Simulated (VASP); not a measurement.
```xyz
4
Lattice="4.1985 0.0000 0.0000 -2.0992 3.6360 0.0000 0.0000 0.0000 5.8516" Properties=species:S:1:pos:R:3 pbc="T T T"
Ag     0.0000     0.0000     0.0000
Ag     0.0000     0.0000     2.9258
S      0.0000     2.4240     1.4629
S      2.0992     1.2120     4.3887
```

The base run (VASP): PBE GGA, plane waves, VASP's PBE PAW potentials (set 64). Numerical set-up: 400 eV cut-off, 7×7×4 Γ-centred mesh, Gaussian smearing of 0.050 eV, potentials Ag S.

One setting is varied; ΔE counts from the base run. The base run took about 10 core-seconds. Times come from single runs on busy shared machines, so they are rough: good to a factor of about 2.

Pressures at a finite cut-off, here 400 eV, hold a Pulay part, which wasn't tested here.

```tsv
setting	cost over the base run	electronic steps	ΔE (meV/atom)	pressure (GPa)
KPOINTS 3×3×2 Monkhorst-Pack mesh	about 1/3	15	51.5	-8.10
KPOINTS 7×7×4 Monkhorst-Pack mesh	within a factor of 2	13	-4.4	-8.63
base run	reference	13	0.0	-8.58
KPOINTS 6×6×3 Monkhorst-Pack mesh	within a factor of 2	14	-3.7	-8.65
KPOINTS 8×8×5 Monkhorst-Pack mesh	about 2 times	13	-2.1	-8.61
```

Left out are runs that failed, have no time on record or changed the cell.

The structure was generated: AgS was put into the NiAs type (P6_3/mmc), which need not be its known phase. The cell was not relaxed at this level.
